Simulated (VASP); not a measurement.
These are PBEsol GGA, VASP's PBE PAW potentials (set 64) (plane waves; VASP) values and carry that method's errors.

The input files of a VASP run:

### KPOINTS
```
k-points along high-symmetry lines
10
Line-mode
Reciprocal
  0.000000   0.000000   0.000000 ! GAMMA
  0.500000   0.000000   0.000000 ! M

  0.500000   0.000000   0.000000 ! M
  0.333333   0.333333   0.000000 ! K

  0.333333   0.333333   0.000000 ! K
  0.000000   0.000000   0.000000 ! GAMMA

  0.000000   0.000000   0.000000 ! GAMMA
  0.000000   0.000000   0.500000 ! A

  0.000000   0.000000   0.500000 ! A
  0.500000   0.000000   0.500000 ! L

  0.500000   0.000000   0.500000 ! L
  0.333333   0.333333   0.500000 ! H

  0.333333   0.333333   0.500000 ! H
  0.000000   0.000000   0.500000 ! A

  0.500000   0.000000   0.500000 ! L
  0.500000   0.000000   0.000000 ! M

  0.333333   0.333333   0.500000 ! H
  0.333333   0.333333   0.000000 ! K
```

File POSCAR:
```
PdC
1
    3.1514284453     0.0000000000    -0.0000000000
   -1.5757142227     2.7292171687     0.0000000000
   -0.0000000000     0.0000000000     5.8294834000
Pd C
2 2
Direct
  0.3333330000   0.6666670000   0.0082831127
  0.6666670000   0.3333330000   0.5082831127
  0.3333330000   0.6666670000   0.3667168873
  0.6666670000   0.3333330000   0.8667168873
```

### INCAR
```
ALGO=Normal
EDIFF=1E-7
ENCUT=520
GGA=PS
ICHARG=11
ISMEAR=0
LASPH=.TRUE.
LCHARG=.FALSE.
LMAXMIX=4
LORBIT=11
LREAL=.FALSE.
LWAVE=.FALSE.
NELM=100
PREC=Accurate
SIGMA=0.05
SYSTEM=PdC
```

POTCAR, in this order: Pd C (PBE.64 set). Program: vasp_std. Read from the step before: CHGCAR.

What VASP printed:

### OSZICAR
```
       N       E                     dE             d eps       ncg     rms          rms(c)
DAV:   1     0.151000213826E+03    0.15100E+03   -0.14773E+04  3240   0.149E+03
DAV:   2    -0.198536120970E+02   -0.17085E+03   -0.16622E+03  3566   0.309E+02
DAV:   3    -0.266182571350E+02   -0.67646E+01   -0.66002E+01  3752   0.602E+01
DAV:   4    -0.267407287228E+02   -0.12247E+00   -0.12190E+00  3580   0.832E+00
DAV:   5    -0.267427064615E+02   -0.19777E-02   -0.19773E-02  3698   0.108E+00
DAV:   6    -0.267427651708E+02   -0.58709E-04   -0.58709E-04  3748   0.187E-01
DAV:   7    -0.267427671277E+02   -0.19568E-05   -0.19564E-05  3816   0.315E-02
DAV:   8    -0.267427672127E+02   -0.85094E-07   -0.85662E-07  3282   0.631E-03
   1 F= -.26742767E+02 E0= -.26742110E+02  d E =-.131480E-02
```

### OUTCAR
```
 val. band max:        7.9057854869   @ k =   0.3889   0.2222   0.5000

 cond. band min:       7.9647005889   @ k =   0.1852   0.1852   0.5000



 k-point     1 :       0.0000    0.0000    0.0000
  band No.  band energies     occupation
      1      -5.1697      2.00000
      2      -3.8625      2.00000
      3       1.0677      2.00000
      4       1.5621      2.00000
      5       1.5622      2.00000
      6       1.8214      2.00000
      7       1.9347      2.00000
      8       1.9347      2.00000
      9       3.9604      2.00000
     10       3.9604      2.00000
     11       4.5116      2.00000
     12       4.5116      2.00000
     13       5.4169      2.00000
     14      10.6788      0.00000
     15      10.6788      0.00000
     16      11.4213      0.00000
     17      12.3627      0.00000
     18      12.3684      0.00000

 k-point     2 :       0.0556    0.0000    0.0000
  band No.  band energies     occupation
      1      -5.1268      2.00000
      2      -3.8394      2.00000
      3       1.0956      2.00000
      4       1.5309      2.00000
      5       1.5865      2.00000
      6       1.8490      2.00000
      7       1.9276      2.00000
      8       1.9706      2.00000
      9       3.9204      2.00000
     10       3.9530      2.00000
     11       4.5149      2.00000
     12       4.5411      2.00000
     13       5.3984      2.00000
     14      10.5396      0.00000
     15      10.6223      0.00000
     16      11.4752      0.00000
     17      12.1771      0.00000
     18      12.3371      0.00000

 k-point     3 :       0.1111    0.0000    0.0000
  band No.  band energies     occupation
      1      -5.0018      2.00000
      2      -3.7742      2.00000
      3       1.1684      2.00000
      4       1.4421      2.00000
      5       1.6537      2.00000
      6       1.8934      2.00000
      7       1.9675      2.00000
      8       2.0756      2.00000
      9       3.8101      2.00000
     10       3.9408      2.00000
...
```

The density is held fixed in this step, so its total energy and stress have no physical meaning. PdC is a metal here: bands cross the Fermi level, and the printed "val. band max" and "cond. band min" are only the highest filled and lowest empty levels among the sampled k-points, not the edges of a gap.

The structure was generated: PdC was put into the wurtzite type (P6_3mc), which need not be its known phase. It was relaxed first, which changed the volume by -18 %.
